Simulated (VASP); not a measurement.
Input:

```
CELL_PARAMETERS angstrom
      2.18500    -3.78453     0.00000
      2.18500     3.78453     0.00000
      0.00000     0.00000     4.95000
ATOMIC_POSITIONS crystal
  Se 0.02085 0.25907 0.66667
  Se 0.77500 0.77500 0.00000
  Se 0.22500 0.00000 0.33333
```

Computed with PBE GGA, VASP's PBE PAW potentials (set 64) (plane waves; VASP 6.6.1). Settings: 400 eV cut-off, 5×5×4 Γ-centred mesh, Gaussian smearing of 0.050 eV, potentials Se.

### Question
The ions are relaxed. Give the cell that the relaxation ends in.

### Answer

```
CELL_PARAMETERS angstrom
      2.18500    -3.78453     0.00000
      2.18500     3.78453     0.00000
      0.00000     0.00000     4.95000
ATOMIC_POSITIONS crystal
  Se 0.00707 0.24326 0.66672
  Se 0.77502 0.77945 0.99988
  Se 0.23876 0.01135 0.33340
```
Space group P3_121 (152), at a tolerance of 0.03 Å.

### Question
How much energy does the relaxation gain?

### Answer
The energy (σ→0) changes by -7.6 meV/atom, in 9 ionic steps.

```tsv
step	E(σ→0) (eV)	max force (eV/Å)	pressure (GPa)	volume (Å³)
1	-10.4628	0.390	1.07	81.87
2	-10.4755	0.253	1.11	81.87
3	-10.4808	0.188	1.23	81.87
4	-10.4838	0.110	1.27	81.87
5	-10.4853	0.049	1.31	81.87
6	-10.4855	0.025	1.23	81.87
7	-10.4855	0.025	1.19	81.87
8	-10.4856	0.015	1.21	81.87
9	-10.4857	0.007	1.23	81.87
```

The compound is Se in the trig structure. In the starting cell atoms are displaced from their ideal sites. This run relaxes the ions in a fixed cell.
